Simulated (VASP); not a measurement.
# Ti12H (a cell with a defect) in VASP: molecular dynamics with PBE+D3(BJ)

Aim: the molecular dynamics of Ti12H (a cell with a defect) with PBE+D3(BJ).

Program: VASP 6.6.1. These are calculated values, not measurements. Logs are shortened: lines on timing, memory, paths and dates and some standing lists are left out, and cuts for length are marked.

**1. The cell of the first run**

The cell holds a defect, 13 atoms: a = 5.900 Å, b = 8.850 Å, c = 4.685 Å, α = 90.00°, β = 90.00°, γ = 120.00°.

**2. Molecular dynamics, PBE+D3(BJ)**

The input, INCAR:

```
  PREC = Accurate
  ENCUT = 520
  EDIFF = 1E-5
  ISMEAR = -1
  SIGMA = 0.15
  LREAL = F
  LASPH = T
  NELM = 60
  ALGO = Normal
  ISIF = 2
  LWAVE = F
  LCHARG = T
  GGA = PE
  IVDW = 12
  IBRION = 0
  NSW = 40
  POTIM = 0.75
  TEBEG = 1680.0
  TEEND = 1680.0
  ISYM = 0
  NELMIN = 4
  RANDOM_SEED = 83078 0 0
  MDALGO = 3
  LANGEVIN_GAMMA = 5 5
  KPAR = 4
```

The input, KPOINTS:

```
regular mesh
0
Gamma
  3 2 4
```

The input, POSCAR:

```
Ti12H
1.0
    5.9000000000      0.0000000000      0.0000000000
   -4.4250000000      7.6643250000      0.0000000000
    0.0000000000      0.0000000000      4.6846000000
Ti H
12 1
Direct
    0.0568025300      0.0033167400     -0.0066912500
    0.1210636000      0.2189338000      0.5258049100
   -0.0441674500      0.3270587500      0.0095365800
    0.1833085900      0.5634526200      0.4555469500
    0.0044561500      0.6973283400     -0.0079597200
    0.1811336700      0.8794495900      0.5161204800
    0.5587762900     -0.0210897400      0.0333399900
    0.6052001200      0.2206390800      0.4918502800
    0.4922697200      0.3565627000     -0.0079415700
    0.6334923000      0.5245894500      0.4727182400
    0.4781986800      0.6614311700     -0.0395712800
    0.7409078800      0.8982053900      0.5212982300
    0.6832944100      0.1804668200      1.8285882500
```

Potentials or basis: VASP PAW PBE potentials, release 64 (Ti_sv, H).

Run with:

```console
> cat potpaw_PBE.64/Ti_sv/POTCAR potpaw_PBE.64/H/POTCAR > POTCAR
> mpirun -np 4 vasp_std > vasp.out
```

OUTCAR:

```text
PREC = Accurate
   ENCUT = 520
   EDIFF = 1E-5
   ISMEAR = -1
   LREAL = F
   LASPH = T
   NELM = 60
   ISIF = 2
   GGA = PE
   IVDW = 12
   IBRION = 0
   NSW = 40
   POTIM = 0.75
   TEBEG = 1680.0
   ISYM = 0
   NELMIN = 4
 IVDW          = 12

 ion  position               nearest neighbor table
   1  0.057  0.003  0.993-   5 2.57  12 2.74   6 2.75   2 2.80   7 2.84   9 2.89
   2  0.121  0.219  0.526-  12 2.59   1 2.80   3 2.82   8 2.85  10 2.89   9 2.90   4 2.90
   3  0.956  0.327  0.010-  13 1.70   4 2.78   7 2.79   2 2.82   9 2.88   8 2.89
   4  0.183  0.563  0.456-  11 2.77   3 2.78  11 2.80   6 2.82  10 2.84   2 2.90   5 2.91
   5  0.004  0.697  0.992-   1 2.57   6 2.64   6 2.83   4 2.91
   6  0.181  0.879  0.516-   5 2.64  12 2.68   1 2.75   8 2.80   4 2.82   5 2.83
   7  0.559  0.979  0.033-  13 1.83  11 2.63  12 2.77   3 2.79   1 2.84  12 2.86
   8  0.605  0.221  0.492-  13 1.73  10 2.61   6 2.80   2 2.85   9 2.86   9 2.86   3 2.89
   9  0.492  0.357  0.992-  10 2.60  11 2.74  10 2.75   8 2.86   8 2.86   3 2.88   1 2.89   2 2.90

  10  0.633  0.525  0.473-   9 2.60   8 2.61   9 2.75   4 2.84   2 2.89
  11  0.478  0.661  0.960-   7 2.63   9 2.74   4 2.77  12 2.79   4 2.80
  12  0.741  0.898  0.521-   2 2.59   6 2.68   1 2.74   7 2.77  11 2.79   7 2.86
  13  0.683  0.180  0.829-   3 1.70   8 1.73   7 1.83

IMPORTANT INFORMATION: All symmetrisations will be switched off!
NOSYMM: (Re-)initialisation of all symmetry stuff for point group C_1.

----------------------------------------------------------------------------------------

                                     Primitive cell

  volume of cell :     211.8354

  direct lattice vectors                    reciprocal lattice vectors
     5.900000000  0.000000000  0.000000000     0.169491525  0.097855976  0.000000000
    -4.425000000  7.664325000  0.000000000     0.000000000  0.130474634  0.000000000
     0.000000000  0.000000000  4.684600000     0.000000000  0.000000000  0.213465397

  length of vectors
     5.900000000  8.850000153  4.684600000     0.195711955  0.130474634  0.213465397

  position of ions in fractional coordinates (direct lattice)
     0.056802530  0.003316740  0.993308750
     0.121063600  0.218933800  0.525804910
     0.955832550  0.327058750  0.009536580
     0.183308590  0.563452620  0.455546950
     0.004456150  0.697328340  0.992040280
     0.181133670  0.879449590  0.516120480
     0.558776290  0.978910260  0.033339990
     0.605200120  0.220639080  0.491850280
     0.492269720  0.356562700  0.992058430
     0.633492300  0.524589450  0.472718240
     0.478198680  0.661431170  0.960428720
     0.740907880  0.898205390  0.521298230
     0.683294410  0.180466820  0.828588250

  ion indices of the primitive-cell ions
   primitive index   ion index
                 1           1
                 2           2
                 3           3
                 4           4
                 5           5
                 6           6
[... 97 lines left out ...]
   PSTRESS=    0.0 pullay stress
   NELECT =     145.0000    total number of electrons
   NUPDOWN=      -1.0000    fix difference up-down
   EMIN   =  10.00;   EMAX   =-10.00  energy-range for DOS
   EFERMI =   0.00;   METHOD = LEGACY
   ISMEAR =    -1;   SIGMA  =   0.15  broadening in eV -4-tet -1-fermi 0-gaus
   EFERMI_NEDOS =   21; number of points for ismear=-14 and -15
   IALGO  =     38    algorithm
   IMIX   =      4    mixing-type and parameters
     AMIX     =   0.40;   BMIX     =  1.00
     AMIX_MAG =   1.60;   BMIX_MAG =  1.00
  volume/ion in A,a.u.               =      16.30       109.96
  Fermi-wavevector in a.u.,A,eV,Ry     =   1.442773  2.726446 28.321806  2.081594
  Thomas-Fermi vector in A             =   2.561256
   LORBIT       =      0    0 simple, 1 ext, 2 COOP (PROOUT), +10 PAW based schemes
   GGA     = PE    functional components
   LHFCALC =     F    Hartree Fock is set to
   AEXX    =    0.0000 exact exchange contribution
   IVDW    =    12    specifies the selected vdW correction
   LEPSILON=     F    determine dielectric tensor
   LRPA    =     F    only Hartree local field effects (RPA)
 molecular dynamics for ions
 non-spin polarized calculation
  energy-cutoff  :      520.00
  volume of cell :      211.84
 maximum number of plane-waves:      5706
 NGX is ok and might be reduce to    48
   NGX = 21   NGY = 33   NGZ = 17

--------------------------------------- Ionic step        1  -------------------------------------------

 number of electron     145.0000005 magnetization

 Free energy of the ion-electron system (eV)
  ---------------------------------------------------
  ext. energy  EPLUGINS =         0.00000000
  ---------------------------------------------------
  free energy    TOTEN  =       -96.75621293 eV

  energy without entropy =      -95.42306944  energy(sigma->0) =      -96.08964118

------------------------ aborting loop because EDIFF is reached ----------------------------------------

 Edisp (eV)   -7.29147

 E8    (eV) :    -3.4311
[... 164 lines left out ...]
  ENERGY OF THE ELECTRON-ION-THERMOSTAT SYSTEM (eV)
  ---------------------------------------------------
% ion-electron   TOTEN  =      -104.017750  see above
  kinetic energy EKIN   =         3.053567
  kin. lattice  EKIN_LAT=         0.000000  (temperature 1817.18 K)
  nose potential ES     =         0.000000
  nose kinetic   EPS    =         0.000000
  ---------------------------------------------------
  total energy   ETOTAL =      -100.964183 eV

[... ionic steps 4 to 37 ...]

--------------------------------------- Ionic step       38  -------------------------------------------

 number of electron     145.0000003 magnetization

------------------------ aborting loop because EDIFF is reached ----------------------------------------
[... 117 lines left out ...]
--------------------------------------- Ionic step       40  -------------------------------------------

 number of electron     145.0000004 magnetization

 Free energy of the ion-electron system (eV)
  ---------------------------------------------------
  ext. energy  EPLUGINS =         0.00000000
  ---------------------------------------------------
  free energy    TOTEN  =       -95.76648657 eV

  energy without entropy =      -94.40976306  energy(sigma->0) =      -95.08812481

 E-fermi :   8.0850     XC(G=0): -11.4209

 val. band max:        8.0840854466   @ k =  -0.3333   0.0000   0.2500
 cond. band min:       8.0883755798   @ k =   0.3333  -0.0000   0.5000
 fundamental gap:      0.0042901332
 Fermi energy:         8.0850296182

 k-point     1 :       0.0000    0.0000    0.0000
  band No.  band energies     occupation
      1     -48.7101      2.00000
      2     -48.6285      2.00000
      3     -48.5685      2.00000
      4     -48.5425      2.00000
      5     -48.4916      2.00000
      6     -48.4590      2.00000
[... 1207 lines left out ...]
     83       8.8617      0.01122
     84       8.9847      0.00496
 [bands above 84 left out]

------------------------ aborting loop because EDIFF is reached ----------------------------------------

 Edisp (eV)   -7.29538

 E8    (eV) :    -3.4341
[... 42 lines left out ...]
  ENERGY OF THE ELECTRON-ION-THERMOSTAT SYSTEM (eV)
  ---------------------------------------------------
% ion-electron   TOTEN  =      -103.061868  see above
  kinetic energy EKIN   =         1.938710
  kin. lattice  EKIN_LAT=         0.000000  (temperature 1153.73 K)
  nose potential ES     =         0.000000
  nose kinetic   EPS    =         0.000000
  ---------------------------------------------------
  total energy   ETOTAL =      -101.123158 eV
```

CONTCAR:

```text
Ti12H
   1.00000000000000
     5.9000000000000004    0.0000000000000000    0.0000000000000000
    -4.4249999999999998    7.6643249999999998    0.0000000000000000
     0.0000000000000000    0.0000000000000000    4.6845999999999997
  Ti              H
    12     1
Direct
     0.0639217007314955    0.0017438389039041    0.9850786795371762
[... 25 lines left out ...]
  0.33472706E-02  0.43311744E-01 -0.60818342E-01

           1
  0.750000000000000
  0.10000000E+01  0.00000000E+00  0.00000000E+00  0.00000000E+00
  0.64425935E-01  0.19449435E-02  0.98500829E+00
  0.13406476E+00  0.21492173E+00  0.53632538E+00
  0.99644583E+00  0.32785611E+00  0.69514757E-02
  0.14167572E+00  0.58794831E+00  0.40568421E+00
  0.16300099E-01  0.66329089E+00  0.95573717E+00
  0.20284861E+00  0.90641815E+00  0.46876188E+00
[... 31 lines left out ...]
  0.00000000E+00  0.00000000E+00  0.00000000E+00
  0.00000000E+00  0.00000000E+00  0.00000000E+00
```

It took 31 min on 4 MPI ranks of Intel Xeon Platinum 8488C (Sapphire Rapids), shared host; peak memory 0.69 GiB.

What came out:

```yaml
Dispersion_energy_per_atom: -0.561 eV
```

The path:
| step | potential energy change (eV) | largest force (eV/Å) | pressure (GPa) | volume (Å³) | temperature (K) |
| --- | --- | --- | --- | --- | --- |
| 1 | 0.0000 | 1.7381 | -3.95 | 211.84 | 1707 |
| 2 | -0.0008 | 1.7525 | -3.87 | 211.84 | 1762 |
| 3 | 0.0299 | 1.7632 | -3.84 | 211.84 | 1817 |
| 4 | 0.0899 | 2.1221 | -3.80 | 211.84 | 1844 |
| 5 | 0.1563 | 2.7522 | -3.73 | 211.84 | 1831 |
| 6 | 0.1991 | 3.1489 | -3.70 | 211.84 | 1866 |
| 7 | 0.2039 | 3.3029 | -3.70 | 211.84 | 1943 |
| 8 | 0.1603 | 3.1271 | -3.75 | 211.84 | 2017 |
| 9 | 0.0647 | 2.5712 | -3.86 | 211.84 | 2115 |
| 10 | -0.0406 | 1.8970 | -3.97 | 211.84 | 2219 |
| 11 | -0.1323 | 1.8133 | -4.08 | 211.84 | 2268 |
| 12 | -0.1897 | 1.8147 | -4.14 | 211.84 | 2266 |
| 13 | -0.2090 | 1.8153 | -4.15 | 211.84 | 2265 |
| 14 | -0.1991 | 1.8142 | -4.13 | 211.84 | 2201 |
| 15 | -0.1797 | 1.8095 | -4.10 | 211.84 | 2149 |
| 16 | -0.1572 | 1.8073 | -4.07 | 211.84 | 2097 |
| 17 | -0.1374 | 1.7965 | -4.05 | 211.84 | 2053 |
| 18 | -0.1174 | 1.7831 | -4.01 | 211.84 | 2005 |
| 19 | -0.0954 | 1.7639 | -3.97 | 211.84 | 1927 |
| 20 | -0.0655 | 1.7490 | -3.93 | 211.84 | 1859 |
| 21 | -0.0233 | 1.7322 | -3.86 | 211.84 | 1830 |
| 22 | 0.0378 | 1.7473 | -3.75 | 211.84 | 1771 |
| 23 | 0.1134 | 1.8320 | -3.64 | 211.84 | 1654 |
| 24 | 0.1964 | 1.9114 | -3.51 | 211.84 | 1564 |
| 25 | 0.2637 | 2.0761 | -3.39 | 211.84 | 1518 |
| 26 | 0.3060 | 2.1810 | -3.28 | 211.84 | 1483 |
| 27 | 0.3223 | 2.1244 | -3.20 | 211.84 | 1461 |
| 28 | 0.3167 | 2.1844 | -3.14 | 211.84 | 1474 |
| 29 | 0.3199 | 2.2426 | -3.06 | 211.84 | 1498 |
| 30 | 0.3407 | 2.2963 | -2.94 | 211.84 | 1530 |
| 31 | 0.3942 | 2.5306 | -2.77 | 211.84 | 1516 |
| 32 | 0.4853 | 2.9636 | -2.56 | 211.84 | 1501 |
| 33 | 0.6127 | 3.4825 | -2.33 | 211.84 | 1448 |
| 34 | 0.7601 | 4.0377 | -2.08 | 211.84 | 1361 |
| 35 | 0.9112 | 4.5231 | -1.83 | 211.84 | 1320 |
| 36 | 1.0405 | 4.9322 | -1.63 | 211.84 | 1240 |
| 37 | 1.1081 | 5.1232 | -1.51 | 211.84 | 1161 |
| 38 | 1.1138 | 5.0744 | -1.49 | 211.84 | 1119 |
| 39 | 1.0640 | 4.7776 | -1.56 | 211.84 | 1129 |
| 40 | 0.9858 | 4.3742 | -1.67 | 211.84 | 1154 |

Caveat: the k points lie up to 0.41 Å⁻¹ apart.
